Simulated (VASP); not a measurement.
# GePbS2 (R-3m) in VASP: single point with PBEsol

Aim: the single point of GePbS2 with PBEsol.

Everything below comes from runs of VASP 6.6.1. Logs are shortened: lines on timing, memory, paths and dates and some standing lists are left out, and cuts for length are marked.

## 1. Starting point

The structure is trigonal, space group R-3m (No. 166). The conventional cell has a = 3.960 Å, b = 3.960 Å, c = 19.399 Å, α = 90.00°, β = 90.00°, γ = 120.00°. Ge (site symmetry -3m) has 6 S at 2.80 Å as nearest neighbours. Around Pb (site symmetry -3m) lie 6 S at 2.80 Å. S (site symmetry 3m) has 3 Ge at 2.80 Å and 3 Pb at 2.80 Å as nearest neighbours.

The cell was built by a generator and needn't be a form met in nature.

## 2. Single point, PBEsol

Contents of INCAR:

```
PREC = Accurate ; ENCUT = 520
EDIFF = 1E-7 ; ISMEAR = 0
SIGMA = 0.1 ; LREAL = F
LASPH = T ; NELM = 80
ALGO = Normal ; ISIF = 2
LWAVE = F ; LCHARG = F
GGA = PS ; NBANDS = 28
```

Contents of KPOINTS:

```
regular mesh
0
Gamma
  6 6 6
```

Contents of POSCAR:

```
GePbS2
1.0
    1.9798990000      1.1430950000      6.4663230000
   -1.9798990000      1.1430950000      6.4663230000
    0.0000000000     -2.2861900000      6.4663230000
Ge Pb S
1 1 2
Direct
    1.0000000000      0.0000000000      0.0000000000
    0.5000000000      0.5000000000      0.5000000000
    0.2500000000      0.2500000000      0.2500000000
    0.7500000000      0.7500000000      0.7500000000
```

Potentials or basis: VASP PAW PBE potentials, release 64 (Ge_d, Pb_d, S).

Run with:

```
> cat potpaw_PBE.64/Ge_d/POTCAR potpaw_PBE.64/Pb_d/POTCAR potpaw_PBE.64/S/POTCAR > POTCAR
> mpirun -np 1 vasp_std > vasp.out
```

OUTCAR:

```text
PREC = Accurate
   ENCUT = 520
   EDIFF = 1E-7
   ISMEAR = 0
   LREAL = F
   LASPH = T
   NELM = 80
   ISIF = 2
   GGA = PS

 ion  position               nearest neighbor table
   1  0.000  0.000  0.000-   4 2.80   3 2.80   4 2.80   4 2.80   3 2.80   3 2.80
   2  0.500  0.500  0.500-   3 2.80   4 2.80   3 2.80   3 2.80   4 2.80   4 2.80
   3  0.250  0.250  0.250-   1 2.80   2 2.80   1 2.80   1 2.80   2 2.80   2 2.80
   4  0.750  0.750  0.750-   2 2.80   1 2.80   2 2.80   2 2.80   1 2.80   1 2.80

  LATTYP: Found a trigonal (rhomboedric) cell.
 ALAT       =     6.8585712338
 COS(alpha) =     0.8333333290

  Lattice vectors:

 A1 = (   1.9798990000,   1.1430950000,   6.4663230000)
 A2 = (  -1.9798990000,   1.1430950000,   6.4663230000)
 A3 = (   0.0000000000,  -2.2861900000,   6.4663230000)

Analysis of symmetry for initial positions (statically):
=====================================================================
 Subroutine PRICEL returns:
 Original cell was already a primitive cell.

 Routine SETGRP: Setting up the symmetry group for a
 trigonal (rhombohedral) supercell.

 Subroutine GETGRP returns: Found 12 space group operations
 (whereof 12 operations were pure point group operations)
 out of a pool of 12 trial point group operations.

The static configuration has the point symmetry D_3d.

Analysis of symmetry for dynamics (positions and initial velocities):
=====================================================================
 Subroutine PRICEL returns:
 Original cell was already a primitive cell.

 Routine SETGRP: Setting up the symmetry group for a
 trigonal (rhombohedral) supercell.

 Subroutine GETGRP returns: Found 12 space group operations
 (whereof 12 operations were pure point group operations)
 out of a pool of 12 trial point group operations.

The dynamic configuration has the point symmetry D_3d.

 Subroutine INISYM returns: Found 12 space group operations
 (whereof 12 operations are pure point group operations),
 and found     1 'primitive' translations

----------------------------------------------------------------------------------------

                                     Primitive cell

  volume of cell :      87.8080

  direct lattice vectors                    reciprocal lattice vectors
     1.979899000  1.143095000  6.466323000     0.252538135  0.145802988  0.051549131
    -1.979899000  1.143095000  6.466323000    -0.252538135  0.145802988  0.051549131
     0.000000000 -2.286190000  6.466323000     0.000000000 -0.291605976  0.051549131

  length of vectors
     6.858571234  6.858571234  6.858571124     0.296127225  0.296127225  0.296127267

  position of ions in fractional coordinates (direct lattice)
     0.000000000  0.000000000  0.000000000
     0.500000000  0.500000000  0.500000000
     0.250000000  0.250000000  0.250000000
     0.750000000  0.750000000  0.750000000

  ion indices of the primitive-cell ions
   primitive index   ion index
                 1           1
                 2           2
                 3           3
                 4           4

----------------------------------------------------------------------------------------

 KPOINTS: regular mesh

Automatic generation of k-mesh.
 Grid dimensions read from file:
 generate k-points for:    6    6    6

 Generating k-lattice:

  Cartesian coordinates                     Fractional coordinates (reciprocal lattice)
     0.042089689  0.024300498  0.008591522     0.166666667  0.000000000  0.000000000
    -0.042089689  0.024300498  0.008591522     0.000000000  0.166666667  0.000000000
     0.000000000 -0.048600996  0.008591522     0.000000000  0.000000000  0.166666667

  Length of vectors
     0.049354538  0.049354538  0.049354545

  Shift w.r.t. Gamma in fractional coordinates (k-lattice)
     0.000000000  0.000000000  0.000000000

 Subroutine IBZKPT returns following result:
 ===========================================

 Found     32 irreducible k-points:

 Following reciprocal coordinates:
            Coordinates               Weight
  0.000000  0.000000  0.000000      1.000000
  0.166667  0.000000  0.000000      6.000000
  0.333333  0.000000  0.000000      6.000000
  0.500000  0.000000 -0.000000      3.000000
  0.166667  0.166667  0.000000      6.000000
  0.333333  0.166667 -0.000000     12.000000
[... 16 lines left out ...]
  0.500000  0.500000  0.166667      6.000000
 -0.333333  0.500000  0.166667     12.000000
 [... further k-points ...]
   k-points           NKPTS =     32   k-points in BZ     NKDIM =     32   number of bands    NBANDS=     28
   number of dos      NEDOS =    301   number of ions     NIONS =      4
   total plane-waves  NPLWV = 157464
   dimension x,y,z NGX =    54 NGY =   54 NGZ =   54
   dimension x,y,z NGXF=   108 NGYF=  108 NGZF=  108
   ions per type =               1   1   2
   NGX,Y,Z   is equivalent  to a cutoff of  13.09, 13.09, 13.09 a.u.
   NGXF,Y,Z  is equivalent  to a cutoff of  26.18, 26.18, 26.18 a.u.
 SYSTEM =  unknown system
   PREC   = accura    normal or accurate (medium, high low for compatibility)
   ISTART =      0    job   : 0-new  1-cont  2-samecut
   ICHARG =      2    charge: 1-file 2-atom 10-const
   ISPIN  =      1    spin polarized calculation?
   LNONCOLLINEAR =      F non collinear calculations
   LSORBIT =      F    spin-orbit coupling
   LASPH  =      T    aspherical Exc in radial PAW
   ENCUT  =  520.0 eV  38.22 Ry    6.18 a.u.  12.75 12.75 12.75*2*pi/ulx,y,z
   NELM   =     80;   NELMIN=  2; NELMDL= -5     # of ELM steps
   EDIFF  = 0.1E-06   stopping-criterion for ELM
   LREAL  =      F    real-space projection
   EDIFFG = 0.1E-05   stopping-criterion for IOM
   NSW    =      0    number of steps for IOM
   IBRION =     -1    ionic relax: 0-MD 1-quasi-New 2-CG
   NFREE  =      0    steps in history (QN), initial steepest desc. (CG)
   ISIF   =      2    stress and relaxation
   ISYM   =      2    0-nonsym 1-usesym 2-fastsym
   POTIM  = 0.5000    time-step for ionic-motion
   TEBEG  =    0.0;   TEEND  =   0.0 temperature during run
   PSTRESS=    0.0 pullay stress
   NELECT =      40.0000    total number of electrons
   NUPDOWN=      -1.0000    fix difference up-down
   EMIN   =  10.00;   EMAX   =-10.00  energy-range for DOS
   EFERMI =   0.00;   METHOD = LEGACY
   ISMEAR =     0;   SIGMA  =   0.10  broadening in eV -4-tet -1-fermi 0-gaus
   EFERMI_NEDOS =   21; number of points for ismear=-14 and -15
   IALGO  =     38    algorithm
   IMIX   =      4    mixing-type and parameters
     AMIX     =   0.40;   BMIX     =  1.00
     AMIX_MAG =   1.60;   BMIX_MAG =  1.00
  volume/ion in A,a.u.               =      21.95       148.14
  Fermi-wavevector in a.u.,A,eV,Ry     =   1.259651  2.380395 21.588637  1.586720
  Thomas-Fermi vector in A             =   2.393200
   LORBIT       =      0    0 simple, 1 ext, 2 COOP (PROOUT), +10 PAW based schemes
   GGA     = PS    functional components
   LHFCALC =     F    Hartree Fock is set to
   AEXX    =    0.0000 exact exchange contribution
   IVDW    =     0    specifies the selected vdW correction
   LEPSILON=     F    determine dielectric tensor
   LRPA    =     F    only Hartree local field effects (RPA)
 non-spin polarized calculation
 Gauss-broadening in eV      SIGMA  =   0.10
  energy-cutoff  :      520.00
  volume of cell :       87.81
 maximum number of plane-waves:      2413
 NGX is ok and might be reduce to    54
   NGX = 25   NGY = 25   NGZ = 25

 number of electron      39.9999999 magnetization

 Free energy of the ion-electron system (eV)
  ---------------------------------------------------
  ext. energy  EPLUGINS =         0.00000000
  ---------------------------------------------------
  free energy    TOTEN  =       -18.95242674 eV

  energy without entropy =      -18.95159887  energy(sigma->0) =      -18.95201280

 E-fermi :   6.5360     XC(G=0): -10.3931

 val. band max:        6.4533077760   @ k =   0.0000   0.0000   0.0000
 cond. band min:       6.6272884611   @ k =   0.0000   0.0000   0.0000
 fundamental gap:      0.1739806851
 Fermi energy:         6.5359959352

 k-point     1 :       0.0000    0.0000    0.0000
  band No.  band energies     occupation
      1     -18.6967      2.00000
      2     -18.6967      2.00000
      3     -18.6922      2.00000
      4     -18.6909      2.00000
      5     -18.6909      2.00000
      6     -10.5524      2.00000
[... 20 lines left out ...]
     27      12.6462      0.00000
     28      12.6731      0.00000

 k-point     2 :       0.1667    0.0000    0.0000
  band No.  band energies     occupation
      1     -18.6971      2.00000
      2     -18.6952      2.00000
      3     -18.6918      2.00000
      4     -18.6913      2.00000
      5     -18.6910      2.00000
      6     -10.5938      2.00000
[... 20 lines left out ...]
     27      12.1024      0.00000
     28      13.5972      0.00000

 k-point     3 :       0.3333    0.0000    0.0000
  band No.  band energies     occupation
      1     -18.6984      2.00000
      2     -18.6934      2.00000
      3     -18.6926      2.00000
      4     -18.6911      2.00000
      5     -18.6895      2.00000
      6     -10.6850      2.00000
[... 20 lines left out ...]
     27      11.9009      0.00000
     28      13.4335      0.00000

 k-point     4 :       0.5000    0.0000   -0.0000
  band No.  band energies     occupation
      1     -18.6991      2.00000
      2     -18.6941      2.00000
      3     -18.6921      2.00000
      4     -18.6904      2.00000
      5     -18.6885      2.00000
      6     -10.7297      2.00000
[... 578 lines left out ...]
     27      13.2063      0.00000
     28      14.4236      0.00000

 k-point    23 :       0.5000    0.5000    0.1667
  band No.  band energies     occupation
      1     -18.6984      2.00000
      2     -18.6934      2.00000
      3     -18.6926      2.00000
      4     -18.6911      2.00000
      5     -18.6895      2.00000
      6     -10.6857      2.00000
[... 20 lines left out ...]
     27      11.8177      0.00000
     28      13.9216      0.00000

 k-point    24 :      -0.3333    0.5000    0.1667
  band No.  band energies     occupation
      1     -18.6976      2.00000
      2     -18.6936      2.00000
      3     -18.6931      2.00000
      4     -18.6913      2.00000
      5     -18.6887      2.00000
      6     -10.6918      2.00000
[... 20 lines left out ...]
     27      12.1116      0.00000
     28      13.5701      0.00000

 [... further k-points ...]

------------------------ aborting loop because EDIFF is reached ----------------------------------------

  FORCE on cell =-STRESS in cart. coord.  units (eV):
  Direction    XX          YY          ZZ          XY          YZ          ZX
  --------------------------------------------------------------------------------------
  -------------------------------------------------------------------------------------
  Total        1.2326255      1.2326250      1.0368160      0.0000000     -0.0000000      0.0000000
  in kB       22.4909457     22.4909371     18.9181326      0.0000000     -0.0000000      0.0000000
  external PRESSURE =      21.3000051 kB  Pullay stress =       0.0000000 kB

 VOLUME and BASIS-vectors are now :
 -----------------------------------------------------------------------------
  energy-cutoff  :      520.00
  volume of cell :       87.81
      direct lattice vectors                 reciprocal lattice vectors
     1.979899000  1.143095000  6.466323000     0.252538135  0.145802988  0.051549131
    -1.979899000  1.143095000  6.466323000    -0.252538135  0.145802988  0.051549131
     0.000000000 -2.286190000  6.466323000     0.000000000 -0.291605976  0.051549131

 POSITION                                       TOTAL-FORCE (eV/Angst)
 -----------------------------------------------------------------------------------
      0.00000      0.00000      0.00000         0.000000      0.000000      0.000000
      0.00000      0.00000      9.69948        -0.000000      0.000000      0.000000
      0.00000      0.00000      4.84974         0.000000      0.000000      1.311025
      0.00000      0.00000     14.54923         0.000000     -0.000000     -1.311025
 -----------------------------------------------------------------------------------
    total drift:                                0.000000     -0.000000      0.000000

  FREE ENERGIE OF THE ION-ELECTRON SYSTEM (eV)
  ---------------------------------------------------
  free  energy   TOTEN  =       -18.9524267407 eV

  energy  without entropy=      -18.9515988693  energy(sigma->0) =      -18.95201280
```

Run time: 4 min. Hardware: 1 thread of Intel Xeon Platinum 8375C at 2.90GHz (Ice Lake), shared host; peak memory 0.43 GiB.

What came out:

```
Free energy            : -18.9524 eV
Pressure               : 2.1 GPa
Largest force          : 1.311 eV/Å
Band gap on the k mesh : 0.17 eV, direct
```

Forces on the atoms (eV/Å):
```
Ge   0.000  0.000  0.000
Pb   0.000  0.000  0.000
S    0.000  0.000  1.311
S    0.000  0.000 -1.311
```

Stress tensor (GPa, compression positive):
```
2.25 0.00 0.00
0.00 2.25 0.00
0.00 0.00 1.89
```

Caveat: the PAW data sets were made with another functional, which shifts forces and pressure a little; spin-orbit coupling is left out, which as a rule narrows the gap of such compounds by several tenths of an eV.
